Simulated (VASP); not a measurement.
# TaTiN3 (Pm-3m) in VASP: single point with PBEsol

Aim: the single point of TaTiN3 with PBEsol.

All numbers are computed with VASP 6.6.1; they aren't measurements. Logs are shortened: lines on timing, memory, paths and dates and some standing lists are left out, and cuts for length are marked.

## Step 1: The cell of the first run

It takes space group Pm-3m (No. 221, cubic). Conventional cell: a = 3.775 Å, b = 3.775 Å, c = 3.775 Å, α = 90.00°, β = 90.00°, γ = 90.00°. Ta (site symmetry m-3m) has 12 N at 2.67 Å and 8 Ti at 3.27 Å within 3.5 Å. Ti (site symmetry m-3m) has 6 N at 1.89 Å within 2.5 Å. Within 2.5 Å of N (site symmetry 4/mmm) lie 2 Ti at 1.89 Å.

## Step 2: Single point, PBEsol

File INCAR:

```
SYSTEM = TaTiN3
ALGO = Normal ; EDIFF = 1E-6
ENCUT = 520 ; GGA = PS
ISIF = 2 ; ISMEAR = -1
LASPH = .True. ; LCHARG = .True.
LELF = .True. ; LREAL = .False.
LVHAR = .True. ; LWAVE = .False.
NBANDS = 49 ; NELM = 80
PREC = Accurate ; SIGMA = 0.03
```

File KPOINTS:

```
k-points
0
Gamma
  6 6 6
  0 0 0
```

File POSCAR:

```
TaTiN3
1.0
    0.0000000000      3.7749973490      3.7749973490
    3.7749973490      0.0000000000      3.7749973490
    3.7749973490      3.7749973490      0.0000000000
Ta Ti N
2 2 6
Direct
    0.2500000000      0.2500000000      0.2500000000
    0.7500000000      0.7500000000      0.7500000000
    0.5000000000      0.5000000000      0.5000000000
    0.0000000000      0.0000000000      0.0000000000
    0.2500020525      0.2500020525      0.7499979475
    0.2500020525      0.7499979475      0.7499979475
    0.7499979475      0.7499979475      0.2500020525
    0.2500020525      0.7499979475      0.2500020525
    0.7499979475      0.2500020525      0.7499979475
    0.7499979475      0.2500020525      0.2500020525
```

Potentials or basis: VASP PAW PBE potentials, release 64 (Ta_pv, Ti_sv, N).

Launch:

```bash
$ cat potpaw_PBE.64/Ta_pv/POTCAR potpaw_PBE.64/Ti_sv/POTCAR potpaw_PBE.64/N/POTCAR > POTCAR
$ mpirun -np 1 vasp_std > vasp.out
```

OUTCAR:

```text
SYSTEM = TaTiN3
   EDIFF = 1E-6
   ENCUT = 520
   GGA = PS
   ISIF = 2
   ISMEAR = -1
   LASPH = .True.
   LREAL = .False.
   NELM = 80
   PREC = Accurate

 ion  position               nearest neighbor table
   1  0.250  0.250  0.250-   5 2.67   8 2.67  10 2.67   5 2.67   6 2.67   9 2.67   6 2.67   7 2.67
                             8 2.67   7 2.67   9 2.67  10 2.67
   2  0.750  0.750  0.750-   5 2.67   6 2.67   8 2.67   5 2.67   9 2.67  10 2.67   7 2.67   8 2.67
                            10 2.67   6 2.67   7 2.67   9 2.67
   3  0.500  0.500  0.500-   5 1.89   6 1.89   7 1.89   8 1.89   9 1.89  10 1.89
   4  0.000  0.000  0.000-   5 1.89   6 1.89   7 1.89   8 1.89   9 1.89  10 1.89
   5  0.250  0.250  0.750-   3 1.89   4 1.89   1 2.67   1 2.67   2 2.67   2 2.67
   6  0.250  0.750  0.750-   3 1.89   4 1.89   2 2.67   1 2.67   1 2.67   2 2.67
   7  0.750  0.750  0.250-   3 1.89   4 1.89   2 2.67   1 2.67   1 2.67   2 2.67
   8  0.250  0.750  0.250-   3 1.89   4 1.89   1 2.67   1 2.67   2 2.67   2 2.67
   9  0.750  0.250  0.750-   3 1.89   4 1.89   2 2.67   1 2.67   1 2.67   2 2.67
  10  0.750  0.250  0.250-   3 1.89   4 1.89   1 2.67   1 2.67   2 2.67   2 2.67

  LATTYP: Found a face centered cubic cell.
 ALAT       =     7.5499946980

  Lattice vectors:

 A1 = (   0.0000000000,   3.7749973490,   3.7749973490)
 A2 = (   3.7749973490,   0.0000000000,   3.7749973490)
 A3 = (   3.7749973490,   3.7749973490,   0.0000000000)

Analysis of symmetry for initial positions (statically):
=====================================================================
 Subroutine PRICEL returns following result:

  LATTYP: Found a simple cubic cell.
 ALAT       =     3.7749973490

  Lattice vectors:

 A1 = (  -3.7749973490,   0.0000000000,   0.0000000000)
 A2 = (   0.0000000000,   0.0000000000,   3.7749973490)
 A3 = (   0.0000000000,   3.7749973490,   0.0000000000)

   2 primitive cells build up your supercell.

 Routine SETGRP: Setting up the symmetry group for a
 face centered cubic supercell.

 Subroutine GETGRP returns: Found 48 space group operations
 (whereof 48 operations were pure point group operations)
 out of a pool of 48 trial point group operations.

The static configuration has the point symmetry O_h .

Analysis of symmetry for dynamics (positions and initial velocities):
=====================================================================
 Subroutine PRICEL returns following result:

  LATTYP: Found a simple cubic cell.
 ALAT       =     3.7749973490

  Lattice vectors:

 A1 = (  -3.7749973490,   0.0000000000,   0.0000000000)
 A2 = (   0.0000000000,   0.0000000000,   3.7749973490)
 A3 = (   0.0000000000,   3.7749973490,   0.0000000000)

   2 primitive cells build up your supercell.

 Routine SETGRP: Setting up the symmetry group for a
 face centered cubic supercell.

 Subroutine GETGRP returns: Found 48 space group operations
 (whereof 48 operations were pure point group operations)
 out of a pool of 48 trial point group operations.

The dynamic configuration has the point symmetry O_h .

 Subroutine INISYM returns: Found 48 space group operations
 (whereof 48 operations are pure point group operations),
 and found     2 'primitive' translations

----------------------------------------------------------------------------------------

                                     Primitive cell

  volume of cell :      53.7960

  direct lattice vectors                    reciprocal lattice vectors
    -3.774997349  0.000000000  0.000000000    -0.264900848  0.000000000  0.000000000
     0.000000000  0.000000000  3.774997349     0.000000000  0.000000000  0.264900848
     0.000000000  3.774997349  0.000000000     0.000000000  0.264900848  0.000000000

  length of vectors
     3.774997349  3.774997349  3.774997349     0.264900848  0.264900848  0.264900848

  position of ions in fractional coordinates (direct lattice)
     0.500000000  0.500000000  0.500000000
     0.000000000  0.000000000  0.000000000
     0.000000000  0.500004105  0.000000000
     0.499995895  0.000000000  0.000000000
     0.000000000  0.000000000  0.500004105

  ion indices of the primitive-cell ions
   primitive index   ion index
                 1           1
                 2           3
                 3           5
                 4          10
                 5           8

----------------------------------------------------------------------------------------

 KPOINTS: k-points

Automatic generation of k-mesh.
 Grid dimensions read from file:
 generate k-points for:    6    6    6

 Generating k-lattice:

  Cartesian coordinates                     Fractional coordinates (reciprocal lattice)
    -0.022075071  0.022075071  0.022075071     0.166666667  0.000000000  0.000000000
     0.022075071 -0.022075071  0.022075071     0.000000000  0.166666667  0.000000000
     0.022075071  0.022075071 -0.022075071     0.000000000  0.000000000  0.166666667

  Length of vectors
     0.038235144  0.038235144  0.038235144

  Shift w.r.t. Gamma in fractional coordinates (k-lattice)
     0.000000000  0.000000000  0.000000000

 Subroutine IBZKPT returns following result:
 ===========================================

 Found     16 irreducible k-points:

 Following reciprocal coordinates:
            Coordinates               Weight
  0.000000  0.000000  0.000000      1.000000
  0.166667  0.000000  0.000000      8.000000
  0.333333  0.000000  0.000000      8.000000
  0.500000  0.000000  0.000000      4.000000
  0.166667  0.166667  0.000000      6.000000
  0.333333  0.166667  0.000000     24.000000
[... 8 lines left out ...]
 -0.333333  0.333333  0.166667     24.000000
 -0.333333  0.500000  0.166667     12.000000
   k-points           NKPTS =     16   k-points in BZ     NKDIM =     16   number of bands    NBANDS=     49
   number of dos      NEDOS =    301   number of ions     NIONS =     10
   total plane-waves  NPLWV =  64000
   dimension x,y,z NGX =    40 NGY =   40 NGZ =   40
   dimension x,y,z NGXF=    80 NGYF=   80 NGZF=   80
   ions per type =               2   2   6
   NGX,Y,Z   is equivalent  to a cutoff of  12.46, 12.46, 12.46 a.u.
   NGXF,Y,Z  is equivalent  to a cutoff of  24.91, 24.91, 24.91 a.u.
 SYSTEM =  TaTiN3
   PREC   = accura    normal or accurate (medium, high low for compatibility)
   ISTART =      0    job   : 0-new  1-cont  2-samecut
   ICHARG =      2    charge: 1-file 2-atom 10-const
   ISPIN  =      1    spin polarized calculation?
   LNONCOLLINEAR =      F non collinear calculations
   LSORBIT =      F    spin-orbit coupling
   LASPH  =      T    aspherical Exc in radial PAW
   ENCUT  =  520.0 eV  38.22 Ry    6.18 a.u.   9.93  9.93  9.93*2*pi/ulx,y,z
   NELM   =     80;   NELMIN=  2; NELMDL= -5     # of ELM steps
   EDIFF  = 0.1E-05   stopping-criterion for ELM
   LREAL  =      F    real-space projection
   EDIFFG = 0.1E-04   stopping-criterion for IOM
   NSW    =      0    number of steps for IOM
   IBRION =     -1    ionic relax: 0-MD 1-quasi-New 2-CG
   NFREE  =      0    steps in history (QN), initial steepest desc. (CG)
   ISIF   =      2    stress and relaxation
   ISYM   =      2    0-nonsym 1-usesym 2-fastsym
   POTIM  = 0.5000    time-step for ionic-motion
   TEBEG  =    0.0;   TEEND  =   0.0 temperature during run
   PSTRESS=    0.0 pullay stress
   NELECT =      76.0000    total number of electrons
   NUPDOWN=      -1.0000    fix difference up-down
   EMIN   =  10.00;   EMAX   =-10.00  energy-range for DOS
   EFERMI =   0.00;   METHOD = LEGACY
   ISMEAR =    -1;   SIGMA  =   0.03  broadening in eV -4-tet -1-fermi 0-gaus
   EFERMI_NEDOS =   21; number of points for ismear=-14 and -15
   IALGO  =     38    algorithm
   IMIX   =      4    mixing-type and parameters
     AMIX     =   0.40;   BMIX     =  1.00
     AMIX_MAG =   1.60;   BMIX_MAG =  1.00
  volume/ion in A,a.u.               =      10.76        72.61
  Fermi-wavevector in a.u.,A,eV,Ry     =   1.457984  2.755190 28.922134  2.125717
  Thomas-Fermi vector in A             =   2.574721
   LORBIT       =      0    0 simple, 1 ext, 2 COOP (PROOUT), +10 PAW based schemes
   GGA     = PS    functional components
   LHFCALC =     F    Hartree Fock is set to
   AEXX    =    0.0000 exact exchange contribution
   IVDW    =     0    specifies the selected vdW correction
   LEPSILON=     F    determine dielectric tensor
   LRPA    =     F    only Hartree local field effects (RPA)
 non-spin polarized calculation
  energy-cutoff  :      520.00
  volume of cell :      107.59
 maximum number of plane-waves:      2914
   NGX = 19   NGY = 19   NGZ = 19

 number of electron      76.0000006 magnetization

 Free energy of the ion-electron system (eV)
  ---------------------------------------------------
  ext. energy  EPLUGINS =         0.00000000
  ---------------------------------------------------
  free energy    TOTEN  =       -91.98795301 eV

  energy without entropy =      -91.97699806  energy(sigma->0) =      -91.98247553

 E-fermi :   6.9997     XC(G=0): -12.5872

 val. band max:        6.9762359884   @ k =   0.3333   0.1667   0.0000
 cond. band min:       7.0462921232   @ k =   0.3333   0.3333   0.0000
 fundamental gap:      0.0700561348
 Fermi energy:         6.9997238015

 k-point     1 :       0.0000    0.0000    0.0000
  band No.  band energies     occupation
      1     -48.6022      2.00000
      2     -48.5945      2.00000
      3     -29.5790      2.00000
      4     -29.5790      2.00000
      5     -29.5790      2.00000
      6     -29.5477      2.00000
[... 41 lines left out ...]
     48       8.2380      0.00000
     49       8.7890      0.00000

 k-point     2 :       0.1667    0.0000    0.0000
  band No.  band energies     occupation
      1     -48.6017      2.00000
      2     -48.5949      2.00000
      3     -29.5779      2.00000
      4     -29.5771      2.00000
      5     -29.5771      2.00000
      6     -29.5500      2.00000
[... 720 lines left out ...]
 k-point    16 :      -0.3333    0.5000    0.1667
  band No.  band energies     occupation
      1     -48.5998      2.00000
      2     -48.5968      2.00000
      3     -29.5888      2.00000
      4     -29.5880      2.00000
      5     -29.5763      2.00000
      6     -29.5537      2.00000
[... 41 lines left out ...]
     48       9.7708      0.00000
     49      10.6192      0.00000

------------------------ aborting loop because EDIFF is reached ----------------------------------------

  FORCE on cell =-STRESS in cart. coord.  units (eV):
  Direction    XX          YY          ZZ          XY          YZ          ZX
  --------------------------------------------------------------------------------------
  -------------------------------------------------------------------------------------
  Total       -0.0044084     -0.0044084     -0.0044084     -0.0000000      0.0000000      0.0000000
  in kB       -0.0656466     -0.0656466     -0.0656466     -0.0000000      0.0000000      0.0000000
  external PRESSURE =      -0.0656466 kB  Pullay stress =       0.0000000 kB

 VOLUME and BASIS-vectors are now :
 -----------------------------------------------------------------------------
  energy-cutoff  :      520.00
  volume of cell :      107.59
      direct lattice vectors                 reciprocal lattice vectors
     0.000000000  3.774997349  3.774997349    -0.132450424  0.132450424  0.132450424
     3.774997349  0.000000000  3.774997349     0.132450424 -0.132450424  0.132450424
     3.774997349  3.774997349  0.000000000     0.132450424  0.132450424 -0.132450424

 POSITION                                       TOTAL-FORCE (eV/Angst)
 -----------------------------------------------------------------------------------
      1.88750      1.88750      1.88750         0.000000     -0.000000      0.000000
      5.66250      5.66250      5.66250         0.000000     -0.000000      0.000000
      3.77500      3.77500      3.77500        -0.000000     -0.000000      0.000000
      0.00000      0.00000      0.00000        -0.000000     -0.000000      0.000000
      3.77500      3.77500      1.88751        -0.000000     -0.000000     -0.000000
      5.66248      3.77500      3.77500        -0.000000     -0.000000      0.000000
      3.77500      3.77500      5.66248        -0.000000     -0.000000     -0.000000
      3.77500      1.88751      3.77500        -0.000000      0.000000      0.000000
      3.77500      5.66248      3.77500        -0.000000      0.000000      0.000000
      1.88751      3.77500      3.77500        -0.000000     -0.000000      0.000000
 -----------------------------------------------------------------------------------
    total drift:                               -0.000000      0.000000      0.000000

  FREE ENERGIE OF THE ION-ELECTRON SYSTEM (eV)
  ---------------------------------------------------
  free  energy   TOTEN  =       -91.9879530054 eV

  energy  without entropy=      -91.9769980576  energy(sigma->0) =      -91.98247553
```

Wall time 2.3 min (1 thread of Intel Xeon Platinum 8259CL at 2.50GHz (Skylake/Cascade Lake), shared host); peak memory 0.28 GiB.

Results:

```yaml
Free_energy: -91.9880 eV
Pressure: 0.0 GPa
Band_gap_on_the_k_mesh: zero (bands 38 and 39 overlap by 0.67 eV)
```

Levels at points of the mesh, in eV from the Fermi level:
| k point | band 36 | band 37 | band 38 | band 39 | band 40 | band 41 |
| --- | --- | --- | --- | --- | --- | --- |
| (0.00, 0.00, 0.00) | -0.44 | -0.44 | 0.62 | 0.62 | 0.62 | 0.70 |
| (0.50, 0.00, 0.00) | -1.24 | -0.35 | -0.35 | 0.38 | 0.38 | 0.38 |
| (0.50, 0.50, 0.00) | -0.47 | 0.05 | 0.05 | 0.31 | 0.66 | 0.85 |

Caveat: the PAW data sets were made with another functional, which shifts forces and pressure a little; spin-orbit coupling is left out, which moves the levels of the heavy elements.
